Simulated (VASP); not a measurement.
# GeHBrO: screened Coulomb integrals of an active space by constrained RPA

GeHBrO, molecule in box, 4 atoms in the cell. PBE, constrained RPA for the effective Coulomb interaction; PAW potentials O_GW, Ge_d_GW, Br_GW, H_GW (PBE set).

Room added around the molecule (Å): 8; Target states: HOMO-1 to LUMO+1; Empty bands asked for: 300; Cutoff of the response function (eV): 80.

## Input

INCAR.step1:
```
SYSTEM = GeHBrO
ENCUT    = 420            ! plane-wave cutoff, eV
PREC     = Accurate       ! precision mode
ISMEAR   = -1             ! smearing method
SIGMA    = 0.02           ! smearing width, eV
LASPH    = .True.         ! aspherical terms in the spheres
EDIFF    = 1E-7           ! SCF threshold, eV
GGA      = PE             ! functional
ALGO     = Normal         ! electronic algorithm
NELM     = 150            ! most SCF steps
LWAVE    = .True.         ! write WAVECAR
LCHARG   = .False.        ! write CHGCAR
```

INCAR.step2, as INCAR.step1 but for:
```
- NELM = 150
+ NELM = 40
+ NELMIN = 12
+ NBANDS = 314
+ LOPTICS = .True.
```

INCAR.step3:
```
SYSTEM = GeHBrO
ENCUT    = 420            ! plane-wave cutoff, eV
PREC     = Accurate       ! precision mode
ISMEAR   = -1             ! smearing method
SIGMA    = 0.02           ! smearing width, eV
LASPH    = .TRUE.         ! aspherical terms in the spheres
GGA      = PE             ! functional
ALGO     = CRPA           ! electronic algorithm
NBANDS   = 316            ! bands
ENCUTGW  = 80             ! cutoff of the response function
PRECFOCK = Fast         
LOCALIZED_BASIS= BLOCH        
LWAVE    = .FALSE.        ! write WAVECAR
LCHARG   = .FALSE.        ! write CHGCAR
NCRPA_BANDS= 13 14 15 16  
NTARGET_STATES= 13 14 15 16   
```

KPOINTS:
```
k-points
0
Gamma
  1 1 1
```

POSCAR:
```
GeHBrO
1.0
   10.5700000000      0.0000000000      0.0000000000
    0.0000000000      9.7100000000      0.0000000000
    0.0000000000      0.0000000000      9.7200000000
O Ge Br H
1 1 1 1
Direct
    0.3782734100      0.5586766300      0.4561008200
    0.3981977300      0.4353089700      0.5885802500
    0.6217265900      0.4118280100      0.5786934100
    0.4549810800      0.5881719900      0.4114197500
```

Commands (each step's output is kept before the next begins):
```
cat potpaw_PBE.64/O_GW/POTCAR potpaw_PBE.64/Ge_d_GW/POTCAR potpaw_PBE.64/Br_GW/POTCAR potpaw_PBE.64/H_GW/POTCAR > POTCAR
cp INCAR.step1 INCAR
mpirun -np 4 vasp_std > vasp.out
cp INCAR.step2 INCAR
mpirun -np 4 vasp_std > vasp.out
cp INCAR.step3 INCAR
mpirun -np 4 vasp_std > vasp.out
```

## Result

- Screened Coulomb integral, mean over all pairs of target states (eV): 6.28
- Bare Coulomb integral, mean over all pairs (eV): 7.52
- Screened exchange between different states, mean (eV): 0.30
- Bare exchange between different states, mean (eV): 0.48

Target levels:

| Band | Energy (eV) | Occupation |
|---|---|---|
| 13 | -6.84 | 1.00 |
| 14 | -6.38 | 1.00 |
| 15 | -2.78 | 0.00 |
| 16 | -0.85 | 0.00 |

Screened density-density integrals (eV):

| Band | 13 | 14 | 15 | 16 |
|---|---|---|---|---|
| 13 | 8.19 | 6.76 | 5.73 | 5.61 |
| 14 | 6.76 | 7.12 | 6.00 | 5.94 |
| 15 | 5.73 | 6.00 | 7.10 | 5.94 |
| 16 | 5.61 | 5.94 | 5.94 | 6.10 |

Screened exchange integrals (eV):

| Band | 13 | 14 | 15 | 16 |
|---|---|---|---|---|
| 13 | 8.19 | 0.32 | 0.39 | 0.12 |
| 14 | 0.32 | 7.12 | 0.24 | 0.47 |
| 15 | 0.39 | 0.24 | 7.10 | 0.25 |
| 16 | 0.12 | 0.47 | 0.25 | 6.10 |

Bare density-density integrals (eV):

| Band | 13 | 14 | 15 | 16 |
|---|---|---|---|---|
| 13 | 10.88 | 8.56 | 6.36 | 6.41 |
| 14 | 8.56 | 8.82 | 6.94 | 6.96 |
| 15 | 6.36 | 6.94 | 8.81 | 7.10 |
| 16 | 6.41 | 6.96 | 7.10 | 7.19 |

Limits: another level lies only 0.02 eV from the targets, so small changes of the settings can swap it in.

VASP 6.6.1 took 108 s on 4 cores (Intel Xeon Platinum 8259CL @ 2.50GHz (Skylake/Cascade Lake)), a shared host.
